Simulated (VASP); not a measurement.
Level of theory: PBEsol GGA, VASP's PBE PAW potentials (set 64) (plane waves; VASP).

VASP ran on this input.

KPOINTS:
```
Automatic mesh
0
Gamma
7 7 4
0 0 0
```

**POSCAR**
```
CdS
4.1244760
  0.9999999609   0.0000000000   0.0000000000
 -0.4999999805   0.8660252891   0.0000000000
  0.0000000000   0.0000000000   1.6266830593
Cd S
2 2
Direct
  0.6666670000   0.3333330000   0.4570018698
  0.3333330000   0.6666670000  -0.0429981302
  0.6666670000   0.3333330000   0.9199981302
  0.3333330000   0.6666670000   0.4199981302
```

**INCAR**
```
! general
SYSTEM    =  CdS
PREC      =  Accurate
ENCUT     =  400
LREAL     =  F   ! projection in real space or not
LASPH     =  T

! electronic loop
EDIFF     =  1E-7   ! SCF stop (eV)
NELM      =  100   ! most electronic steps
ALGO      =  Normal   ! blocked Davidson
LMAXMIX   =  4   ! l cut-off of mixed one-centre charges

! smearing
ISMEAR    =  0
SIGMA     =  0.01   ! width (eV)

! functional
GGA       =  PS

! ions
ISIF      =  2   ! forces and stress, cell fixed

! output
LWAVE     =  F
LCHARG    =  F

! other
LCALCPOL  =  T
DIPOL     =  0.123 0.137 0.151
```

POTCAR, in this order: Cd S (PBE.64 set). Program: vasp_std.

What VASP printed:

### OSZICAR
```
       N       E                     dE             d eps       ncg     rms          rms(c)
DAV:   1     0.216491065209E+03    0.21649E+03   -0.15624E+04  1056   0.123E+03
DAV:   2    -0.253641166281E+01   -0.21903E+03   -0.21446E+03  1184   0.330E+02
DAV:   3    -0.140130918517E+02   -0.11477E+02   -0.11444E+02  1236   0.772E+01
DAV:   4    -0.141293609162E+02   -0.11627E+00   -0.11622E+00  1250   0.777E+00
DAV:   5    -0.141314753675E+02   -0.21145E-02   -0.21143E-02  1254   0.101E+00    0.131E+01
DAV:   6    -0.130245829835E+02    0.11069E+01   -0.28187E+00  1450   0.196E+01    0.989E+00
DAV:   7    -0.129997754966E+02    0.24807E-01   -0.10347E+00  1200   0.617E+00    0.398E+00
DAV:   8    -0.129879730162E+02    0.11802E-01   -0.18054E-01  1280   0.481E+00    0.679E-01
DAV:   9    -0.129860280117E+02    0.19450E-02   -0.27051E-02  1194   0.229E+00    0.179E-01
DAV:  10    -0.129860308878E+02   -0.28761E-05   -0.13681E-03  1276   0.397E-01    0.944E-02
DAV:  11    -0.129861215011E+02   -0.90613E-04   -0.42958E-04  1288   0.189E-01    0.761E-02
DAV:  12    -0.129861408431E+02   -0.19342E-04   -0.60133E-05  1248   0.657E-02    0.257E-02
DAV:  13    -0.129861419399E+02   -0.10968E-05   -0.21701E-06  1218   0.114E-02    0.107E-02
DAV:  14    -0.129861441074E+02   -0.21676E-05   -0.79069E-06  1158   0.275E-02    0.672E-03
DAV:  15    -0.129861439024E+02    0.20502E-06   -0.77101E-07  1252   0.116E-02    0.295E-03
DAV:  16    -0.129861438217E+02    0.80744E-07   -0.20153E-07   954   0.258E-03
   1 F= -.12986144E+02 E0= -.12986144E+02  d E =-.640749E-33
```

File OUTCAR:
```
------------------------ aborting loop because EDIFF is reached ----------------------------------------
  FORCE on cell =-STRESS in cart. coord.  units (eV):
  Direction    XX          YY          ZZ          XY          YZ          ZX
  --------------------------------------------------------------------------------------
  Total        4.1722665      4.1722657     -2.0378206      0.0000000      0.0000000      0.0000000
  in kB       67.6305284     67.6305158    -33.0321377      0.0000000      0.0000000      0.0000000
  external PRESSURE =      34.0763022 kB  Pullay stress =       0.0000000 kB
  volume of cell :       98.84
      direct lattice vectors                 reciprocal lattice vectors
     4.124475839  0.000000000  0.000000000     0.242455051  0.139981502  0.000000000
    -2.062237919  3.571900520  0.000000000     0.000000000  0.279963004  0.000000000
     0.000000000  0.000000000  6.709215238     0.000000000  0.000000000  0.149048728
 POSITION                                       TOTAL-FORCE (eV/Angst)
 -----------------------------------------------------------------------------------
      2.06224      1.19063      3.06612        -0.000000      0.000000      0.506272
     -0.00000      2.38127      6.42073         0.000000     -0.000000      0.506272
      2.06224      1.19063      6.17247         0.000000      0.000000     -0.506272
     -0.00000      2.38127      2.81786        -0.000000      0.000000     -0.506272
 -----------------------------------------------------------------------------------
    total drift:                               -0.001215      0.000702      0.001389
  FREE ENERGIE OF THE ION-ELECTRON SYSTEM (eV)
  ---------------------------------------------------
  free  energy   TOTEN  =       -12.9861438217 eV

  energy  without entropy=      -12.9861438217  energy(sigma->0) =      -12.98614382

            Ionic dipole moment: p[ion]=(    -8.09222   -17.61661    10.54704 ) |e| Angst

 Total electronic dipole moment: p[elc]=(    -0.00001    -0.00000    -5.85816 ) |e| Angst
```
(Selected blocks of OUTCAR.)

### OUTCAR
```
 val. band max:        1.2026210008   @ k =   0.0000   0.0000   0.0000

 cond. band min:       2.5404382249   @ k =   0.0000   0.0000   0.0000


 Fermi energy:         1.2842538221

 k-point     1 :       0.0000    0.0000    0.0000
  band No.  band energies     occupation
      1     -11.3689      2.00000
      2     -11.0041      2.00000
      3      -6.8668      2.00000
      4      -6.8668      2.00000
      5      -6.8657      2.00000
      6      -6.8657      2.00000
      7      -6.1731      2.00000
      8      -6.1731      2.00000
      9      -6.1500      2.00000
     10      -6.0795      2.00000
     11      -6.0795      2.00000
     12      -5.5727      2.00000
     13      -2.3057      2.00000
     14       0.7542      2.00000
     15       0.7543      2.00000
     16       0.9115      2.00000
     17       1.2026      2.00000
     18       1.2026      2.00000
     19       2.5404      0.00000
     20       3.2667      0.00000
     21       7.5357      0.00000
     22       7.5357      0.00000

 k-point     2 :       0.1429   -0.0000    0.0000
  band No.  band energies     occupation
      1     -11.2806      2.00000
      2     -10.9454      2.00000
      3      -6.8292      2.00000
      4      -6.8196      2.00000
      5      -6.8014      2.00000
      6      -6.8010      2.00000
      7      -6.2088      2.00000
      8      -6.1824      2.00000
      9      -6.1267      2.00000
     10      -6.1109      2.00000
     11      -6.0779      2.00000
     12      -5.5635      2.00000
     13      -2.0913      2.00000
     14      -0.3136      2.00000
     15       0.0476      2.00000
     16       0.3942      2.00000
     17       0.9058      2.00000
     18       0.9217      2.00000
     19       3.5761      0.00000
     20       4.1680      0.00000
     21       7.1247      0.00000
     22       8.0738      0.00000

 k-point     3 :       0.2857   -0.0000    0.0000
  band No.  band energies     occupation
      1     -11.0714      2.00000
...
```

The structure comes from a computed database's CdS entry (P6_3mc); how it stands against other phases isn't given here. It was relaxed first.
